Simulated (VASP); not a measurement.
# GaF (F-43m) in VASP: settings compared

The runs below take GaF through relaxation of cell and atoms, with optB86b-vdW, optPBE-vdW.

Program: VASP 6.6.1. These are calculated values, not measurements. Logs are shortened: lines on timing, memory, paths and dates and some standing lists are left out, and cuts for length are marked.

**1. Starting point**

The structure is cubic, space group F-43m (No. 216). Conventional cell: a = 5.154 Å, b = 5.154 Å, c = 5.154 Å, α = 90.00°, β = 90.00°, γ = 90.00°. Ga (site symmetry -43m) has 4 F at 2.23 Å as nearest neighbours. Around F (site symmetry -43m) lie 4 Ga at 2.23 Å.

The cell was built by a generator and needn't be a form met in nature.

**2. Relaxation of cell and atoms, optB86b-vdW**

INCAR

```
AGGAC = 0.0
ALGO = Normal
EDIFF = 1E-7
EDIFFG = -0.02
ENCUT = 600
GGA = MK
IBRION = 2
ISIF = 3
ISMEAR = -1
LASPH = True
LCHARG = False
LREAL = False
LUSE_VDW = True
LWAVE = False
NELM = 60
NSW = 60
PARAM1 = 0.1234
PARAM2 = 1.0
PREC = Accurate
SIGMA = 0.05
```

KPOINTS

```
k-points
0
Gamma
  9 9 9
```

POSCAR

```
GaF
1.0
    0.0000000000      2.5769602800      2.5769602800
    2.5769602800      0.0000000000      2.5769602800
    2.5769602800      2.5769602800      0.0000000000
Ga F
1 1
Direct
    0.2500000000      0.2500000000      0.2500000000
    0.0000000000      0.0000000000      0.0000000000
```

Potentials or basis: VASP PAW PBE potentials, release 64 (Ga_d, F).

Launch:

```sh
cat potpaw_PBE.64/Ga_d/POTCAR potpaw_PBE.64/F/POTCAR > POTCAR
mpirun -np 1 vasp_std > vasp.out
```

OUTCAR:

```text
EDIFF = 1E-7
   EDIFFG = -0.02
   ENCUT = 600
   GGA = MK
   IBRION = 2
   ISIF = 3
   ISMEAR = -1
   LASPH = True
   LREAL = False
   NELM = 60
   NSW = 60
   PREC = Accurate

 ion  position               nearest neighbor table
   1  0.250  0.250  0.250-   2 2.23   2 2.23   2 2.23   2 2.23
   2  0.000  0.000  0.000-   1 2.23   1 2.23   1 2.23   1 2.23

  LATTYP: Found a face centered cubic cell.
 ALAT       =     5.1539205600

  Lattice vectors:

 A1 = (   0.0000000000,   2.5769602800,   2.5769602800)
 A2 = (   2.5769602800,   0.0000000000,   2.5769602800)
 A3 = (   2.5769602800,   2.5769602800,   0.0000000000)

Analysis of symmetry for initial positions (statically):
=====================================================================
 Subroutine PRICEL returns:
 Original cell was already a primitive cell.

 Routine SETGRP: Setting up the symmetry group for a
 face centered cubic supercell.

 Subroutine GETGRP returns: Found 24 space group operations
 (whereof 24 operations were pure point group operations)
 out of a pool of 48 trial point group operations.

The static configuration has the point symmetry T_d .

Analysis of symmetry for dynamics (positions and initial velocities):
=====================================================================
 Subroutine PRICEL returns:
 Original cell was already a primitive cell.

 Routine SETGRP: Setting up the symmetry group for a
 face centered cubic supercell.

 Subroutine GETGRP returns: Found 24 space group operations
 (whereof 24 operations were pure point group operations)
 out of a pool of 48 trial point group operations.

The dynamic configuration has the point symmetry T_d .

 Subroutine INISYM returns: Found 24 space group operations
 (whereof 24 operations are pure point group operations),
 and found     1 'primitive' translations

----------------------------------------------------------------------------------------

                                     Primitive cell

  volume of cell :      34.2258

  direct lattice vectors                    reciprocal lattice vectors
     0.000000000  2.576960280  2.576960280    -0.194027050  0.194027050  0.194027050
     2.576960280  0.000000000  2.576960280     0.194027050 -0.194027050  0.194027050
     2.576960280  2.576960280  0.000000000     0.194027050  0.194027050 -0.194027050

  length of vectors
     3.644372178  3.644372178  3.644372178     0.336064708  0.336064708  0.336064708

  position of ions in fractional coordinates (direct lattice)
     0.250000000  0.250000000  0.250000000
     0.000000000  0.000000000  0.000000000

  ion indices of the primitive-cell ions
   primitive index   ion index
                 1           1
                 2           2

----------------------------------------------------------------------------------------

 KPOINTS: k-points

Automatic generation of k-mesh.
 Grid dimensions read from file:
 generate k-points for:    9    9    9

 Generating k-lattice:

  Cartesian coordinates                     Fractional coordinates (reciprocal lattice)
    -0.021558561  0.021558561  0.021558561     0.111111111  0.000000000  0.000000000
     0.021558561 -0.021558561  0.021558561     0.000000000  0.111111111  0.000000000
     0.021558561  0.021558561 -0.021558561     0.000000000  0.000000000  0.111111111

  Length of vectors
     0.037340523  0.037340523  0.037340523

  Shift w.r.t. Gamma in fractional coordinates (k-lattice)
     0.000000000  0.000000000  0.000000000

 Subroutine IBZKPT returns following result:
 ===========================================

 Found     35 irreducible k-points:

 Following reciprocal coordinates:
            Coordinates               Weight
  0.000000  0.000000  0.000000      1.000000
  0.111111  0.000000  0.000000      8.000000
  0.222222  0.000000  0.000000      8.000000
  0.333333  0.000000  0.000000      8.000000
  0.444444  0.000000  0.000000      8.000000
  0.111111  0.111111  0.000000      6.000000
[... 16 lines left out ...]
 -0.333333  0.333333  0.000000     12.000000
  0.444444  0.444444  0.000000      6.000000
 [... further k-points ...]
   k-points           NKPTS =     35   k-points in BZ     NKDIM =     35   number of bands    NBANDS=     14
   number of dos      NEDOS =    301   number of ions     NIONS =      2
   total plane-waves  NPLWV =  27000
   dimension x,y,z NGX =    30 NGY =   30 NGZ =   30
   dimension x,y,z NGXF=    60 NGYF=   60 NGZF=   60
   ions per type =               1   1
   NGX,Y,Z   is equivalent  to a cutoff of  13.69, 13.69, 13.69 a.u.
   NGXF,Y,Z  is equivalent  to a cutoff of  27.37, 27.37, 27.37 a.u.
 SYSTEM =  unknown system
   PREC   = accura    normal or accurate (medium, high low for compatibility)
   ISTART =      0    job   : 0-new  1-cont  2-samecut
   ICHARG =      2    charge: 1-file 2-atom 10-const
   ISPIN  =      1    spin polarized calculation?
   LNONCOLLINEAR =      F non collinear calculations
   LSORBIT =      F    spin-orbit coupling
   LASPH  =      T    aspherical Exc in radial PAW
   ENCUT  =  600.0 eV  44.10 Ry    6.64 a.u.   7.28  7.28  7.28*2*pi/ulx,y,z
   NELM   =     60;   NELMIN=  2; NELMDL= -5     # of ELM steps
   EDIFF  = 0.1E-06   stopping-criterion for ELM
   LREAL  =      F    real-space projection
   EDIFFG = -.2E-01   stopping-criterion for IOM
   NSW    =     60    number of steps for IOM
   IBRION =      2    ionic relax: 0-MD 1-quasi-New 2-CG
   NFREE  =      1    steps in history (QN), initial steepest desc. (CG)
   ISIF   =      3    stress and relaxation
   ISYM   =      2    0-nonsym 1-usesym 2-fastsym
   POTIM  = 0.5000    time-step for ionic-motion
   TEBEG  =    0.0;   TEEND  =   0.0 temperature during run
   PSTRESS=    0.0 pullay stress
   NELECT =      20.0000    total number of electrons
   NUPDOWN=      -1.0000    fix difference up-down
   EMIN   =  10.00;   EMAX   =-10.00  energy-range for DOS
   EFERMI =   0.00;   METHOD = LEGACY
   ISMEAR =    -1;   SIGMA  =   0.05  broadening in eV -4-tet -1-fermi 0-gaus
   EFERMI_NEDOS =   21; number of points for ismear=-14 and -15
   IALGO  =     38    algorithm
   IMIX   =      4    mixing-type and parameters
     AMIX     =   0.40;   BMIX     =  1.00
     AMIX_MAG =   1.60;   BMIX_MAG =  1.00
  volume/ion in A,a.u.               =      17.11       115.48
  Fermi-wavevector in a.u.,A,eV,Ry     =   1.368675  2.586421 25.487415  1.873272
  Thomas-Fermi vector in A             =   2.494618
   LORBIT       =      0    0 simple, 1 ext, 2 COOP (PROOUT), +10 PAW based schemes
   GGA     = MK    functional components
   LHFCALC =     F    Hartree Fock is set to
   AEXX    =    0.0000 exact exchange contribution
   IVDW_NL    =     1    kernel type
   BPARAM     = 6.3000
   IVDW    =     0    specifies the selected vdW correction
   LEPSILON=     F    determine dielectric tensor
   LRPA    =     F    only Hartree local field effects (RPA)
 conjugate gradient relaxation of ions
 non-spin polarized calculation
  energy-cutoff  :      600.00
  volume of cell :       34.23
 maximum number of plane-waves:      1158
 NGX is ok and might be reduce to    30
   NGX = 15   NGY = 15   NGZ = 15

--------------------------------------- Ionic step        1  -------------------------------------------

 number of electron      19.9999992 magnetization

 Free energy of the ion-electron system (eV)
  ---------------------------------------------------
  ext. energy  EPLUGINS =         0.00000000
  ---------------------------------------------------
  free energy    TOTEN  =        -1.90752127 eV

  energy without entropy =       -1.90751992  energy(sigma->0) =       -1.90752060

------------------------ aborting loop because EDIFF is reached ----------------------------------------

  FORCE on cell =-STRESS in cart. coord.  units (eV):
  Direction    XX          YY          ZZ          XY          YZ          ZX
  --------------------------------------------------------------------------------------
  -------------------------------------------------------------------------------------
  Total        2.7080112      2.7080112      2.7080112      0.0000000      0.0000000      0.0000000
  in kB      126.7674836    126.7674836    126.7674836      0.0000000      0.0000000      0.0000000
  external PRESSURE =     126.7674836 kB  Pullay stress =       0.0000000 kB
[... 99 lines left out ...]
Total vdW correction in eV:      4.7862331

--------------------------------------- Ionic step        4  -------------------------------------------

 number of electron      20.0000023 magnetization

 Free energy of the ion-electron system (eV)
  ---------------------------------------------------
  ext. energy  EPLUGINS =         0.00000000
  ---------------------------------------------------
  free energy    TOTEN  =        -2.22473174 eV

  energy without entropy =       -2.22473174  energy(sigma->0) =       -2.22473174

 E-fermi :   1.2804     XC(G=0):  -8.3174

 val. band max:        0.1634672586   @ k =  -0.4444   0.4444   0.0000
 cond. band min:       2.4378932637   @ k =   0.4444   0.4444   0.0000
 fundamental gap:      2.2744260051
 Fermi energy:         1.2803512609

 k-point     1 :       0.0000    0.0000    0.0000
  band No.  band energies     occupation
      1     -21.8019      2.00000
      2     -13.3697      2.00000
      3     -13.3697      2.00000
      4     -13.3697      2.00000
      5     -13.3424      2.00000
      6     -13.3424      2.00000
      7      -3.9290      2.00000
      8      -3.3384      2.00000
      9      -3.3384      2.00000
     10      -3.3384      2.00000
     11       6.7318      0.00000
     12       6.7318      0.00000
     13       6.7318      0.00000
     14      10.3577      0.00000
[... 375 lines left out ...]
 k-point    24 :       0.4444    0.4444    0.0000
  band No.  band energies     occupation
      1     -21.7362      2.00000
      2     -13.3591      2.00000
      3     -13.3359      2.00000
      4     -13.3359      2.00000
      5     -13.3326      2.00000
      6     -13.3257      2.00000
      7      -5.1905      2.00000
      8      -3.7643      2.00000
      9      -3.7643      2.00000
     10       0.0240      2.00000
     11       2.4379      0.00000
     12       6.3218      0.00000
     13       6.3218      0.00000
     14       7.7967      0.00000

 [... further k-points ...]
[... 5 lines left out ...]
  --------------------------------------------------------------------------------------
  -------------------------------------------------------------------------------------
  Total       -0.0117183     -0.0117183     -0.0117183      0.0000000     -0.0000000     -0.0000000
  in kB       -0.4257641     -0.4257641     -0.4257641      0.0000000     -0.0000000     -0.0000000
  external PRESSURE =      -0.4257641 kB  Pullay stress =       0.0000000 kB
[... 17 lines left out ...]
  FREE ENERGIE OF THE ION-ELECTRON SYSTEM (eV)
  ---------------------------------------------------
  free  energy   TOTEN  =        -2.2247317370 eV

  energy  without entropy=       -2.2247317370  energy(sigma->0) =       -2.22473174

Total vdW correction in eV:      4.7662847

 reached required accuracy - stopping structural energy minimisation
```

Wall time 4.7 min (1 thread of Intel Xeon Platinum 8259CL at 2.50GHz (Skylake/Cascade Lake), shared host); peak memory 0.36 GiB.

What came out:

```
Free energy                            : -2.2247 eV
Relaxed volume                         : 22.05 Å³/atom
Relaxed cell                           : a = 3.966 Å, b = 3.966 Å, c = 3.966 Å, α = 60.00°, β = 60.00°, γ = 60.00°
Space group after relaxing (to 0.05 Å) : F-43m (No. 216)
Energy gained by relaxing              : 158.6 meV/atom
Ionic steps                            : 4
Pressure after relaxing                : 0.0 GPa
Band gap on the k mesh                 : 2.27 eV, indirect (least direct gap 2.29 eV)
```

Step by step:
| step | energy change (eV) | largest force (eV/Å) | pressure (GPa) | volume (Å³) |
| --- | --- | --- | --- | --- |
| 1 | 0.0000 | 0.0000 | 12.68 | 34.23 |
| 2 | -0.2995 | 0.0000 | 2.19 | 41.38 |
| 3 | -0.3147 | 0.0000 | -0.75 | 45.14 |
| 4 | -0.3172 | 0.0000 | -0.04 | 44.10 |

Final structure:
```xyz
2
Lattice="0.0000 2.8041 2.8041 2.8041 0.0000 2.8041 2.8041 2.8041 0.0000" Properties=species:S:1:pos:R:3 pbc="T T T"
Ga    1.4020    1.4020    1.4020
F     0.0000    0.0000    0.0000
```

Levels at points of the mesh, in eV from the valence-band top:
```csv
k point,band 7,band 8,band 9,band 10,band 11,band 12,band 13,band 14
"(0.00, 0.00, 0.00)",-4.09,-3.50,-3.50,-3.50,6.57,6.57,6.57,10.19
```

Caveat: the volume moved by over 15 % at a fixed basis, so the end points are rough; the PAW data sets were made with another functional, which shifts forces and pressure a little; an odd mesh through Γ misses points on the zone boundary, where band edges often lie.

**3. Relaxation of cell and atoms, optPBE-vdW**

INCAR

```
SYSTEM = GaF
PREC = Accurate
ENCUT = 600
EDIFF = 1E-7
ISMEAR = -1
SIGMA = 0.05
LREAL = .FALSE.
LASPH = .TRUE.
NELM = 80
ALGO = Fast
ISIF = 3
LWAVE = .FALSE.
LCHARG = .FALSE.
GGA = OR
LUSE_VDW = .TRUE.
AGGAC = 0.0
IBRION = 2
NSW = 40
EDIFFG = -0.005
```

KPOINTS

```
Automatic mesh
0
G
  9 9 9
  0 0 0
```

POSCAR is that of step 2.

Potentials or basis: VASP PAW PBE potentials, release 64 (Ga_d, F).

Launch:

```sh
cat potpaw_PBE.64/Ga_d/POTCAR potpaw_PBE.64/F/POTCAR > POTCAR
mpirun -np 1 vasp_std > vasp.out
```

It took 13 min on 1 thread of Intel Xeon Platinum 8259CL at 2.50GHz (Skylake/Cascade Lake), shared host; peak memory 0.36 GiB.

The run converged. Its results:

```yaml
Free_energy: -2.1278 eV
Relaxed_volume: 22.98 Å³/atom
Relaxed_cell: a = 4.021 Å, b = 4.021 Å, c = 4.021 Å, α = 60.00°, β = 60.00°, γ = 60.00°
Space_group_after_relaxing_to_0.05_Å: F-43m (No. 216)
Energy_gained_by_relaxing: 221.5 meV/atom
Ionic_steps: 19
Pressure_after_relaxing: 0.0 GPa
Band_gap_on_the_k_mesh: 2.49 eV, indirect (least direct gap 2.52 eV)
```

The path:
```tsv
step	energy change (eV)	largest force (eV/Å)	pressure (GPa)	volume (Å³)
1	0.0000	0.0000	15.20	34.23
2	-0.4210	0.0000	2.39	42.92
3	-0.4341	0.0000	-1.32	48.13
4	-0.4430	0.0000	-0.05	46.09
5	-0.4429	0.0000	0.11	45.83
6	-0.4429	0.0000	0.11	45.83
7	-0.4429	0.0000	0.10	45.84
8	-0.4429	0.0000	0.12	45.84
9	-0.4429	0.0000	0.12	45.84
10	-0.4429	0.0000	0.12	45.84
11	-0.4429	0.0000	0.12	45.84
12	-0.4429	0.0000	0.12	45.84
13	-0.4429	0.0000	0.11	45.84
14	-0.4429	0.0000	0.10	45.84
15	-0.4429	0.0000	0.10	45.84
16	-0.4429	0.0000	0.10	45.85
17	-0.4429	0.0000	0.08	45.87
18	-0.4430	0.0000	0.06	45.90
19	-0.4430	0.0000	0.01	45.96
```

Final structure:
```
Ga F
1.0
     0.00000    2.84301    2.84301
     2.84301    0.00000    2.84301
     2.84301    2.84301    0.00000
Ga F
1 1
Cartesian
  1.4215 1.4215 1.4215
  0.0000 0.0000 0.0000
```

Levels at points of the mesh, in eV from the valence-band top:
| k point | band 6 | band 7 | band 8 | band 9 | band 10 | band 11 | band 12 | band 13 | band 14 |
| --- | --- | --- | --- | --- | --- | --- | --- | --- | --- |
| (0.00, 0.00, 0.00) | -13.44 | -3.89 | -3.20 | -3.20 | -3.20 | 6.57 | 6.57 | 6.57 | 10.11 |

Caveat: the volume moved by over 15 % at a fixed basis, so the end points are rough; the PAW data sets were made with another functional, which shifts forces and pressure a little; an odd mesh through Γ misses points on the zone boundary, where band edges often lie.
